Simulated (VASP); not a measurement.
OSZICAR of a VASP run on Sn (diamond):

OSZICAR:
```
       N       E                     dE             d eps       ncg     rms          rms(c)
DAV:   1     0.257694686800E+03    0.25769E+03   -0.12489E+04  4964   0.195E+03
DAV:   2     0.280362406631E+02   -0.22966E+03   -0.22586E+03  4912   0.509E+02
DAV:   3    -0.617000673868E+01   -0.34206E+02   -0.33781E+02  5584   0.187E+02
DAV:   4    -0.772087613110E+01   -0.15509E+01   -0.15446E+01  5600   0.451E+01
DAV:   5    -0.777030716849E+01   -0.49431E-01   -0.49419E-01  6932   0.762E+00    0.337E+00
DAV:   6    -0.772790750019E+01    0.42400E-01   -0.29773E-02  6032   0.241E+00    0.200E+00
DAV:   7    -0.770711161887E+01    0.20796E-01   -0.34584E-02  5184   0.206E+00    0.120E+00
DAV:   8    -0.770831293694E+01   -0.12013E-02   -0.59077E-03  6576   0.675E-01    0.145E-01
DAV:   9    -0.770947065451E+01   -0.11577E-02   -0.12080E-03  5180   0.405E-01    0.337E-02
DAV:  10    -0.770968017395E+01   -0.20952E-03   -0.21226E-04  5192   0.108E-01    0.149E-02
DAV:  11    -0.770970940285E+01   -0.29229E-04   -0.49619E-05  5336   0.552E-02    0.879E-03
DAV:  12    -0.770971128231E+01   -0.18795E-05   -0.33199E-06  4316   0.142E-02    0.408E-03
DAV:  13    -0.770971232993E+01   -0.10476E-05   -0.67682E-07  3444   0.945E-03    0.671E-04
DAV:  14    -0.770971241325E+01   -0.83315E-07   -0.85278E-08  2520   0.459E-03
   1 F= -.77097124E+01 E0= -.77093944E+01  d E =-.636121E-03  mag=    -0.0000    -0.0000     0.0000
```

Question: Which electronic solver shows in the log?

Answer: It is blocked Davidson (ALGO = Normal, or the opening steps of other solvers). The INCAR had ALGO = Normal.

Question: How was spin treated?

Answer: With non-collinear spinors: mag has three components.

Question: Can the final energy be trusted as converged?

Answer: Self-consistency was reached. It stopped with EDIFF = 1E-6, NELM = 100 (PBE GGA with spin-orbit coupling, plane waves, VASP's PBE PAW potentials (set 64)).

The compound is Sn in the diamond structure, grey tin, stable below 13 °C. The cell was not relaxed at this level, atoms are displaced from their ideal sites. The run is one of a series of settings (GGA_COMPAT = .FALSE., LSORBIT = .TRUE., MAGMOM = 0 0 0 0 0 0, program vasp_ncl against the base run), some of them coarse on purpose.
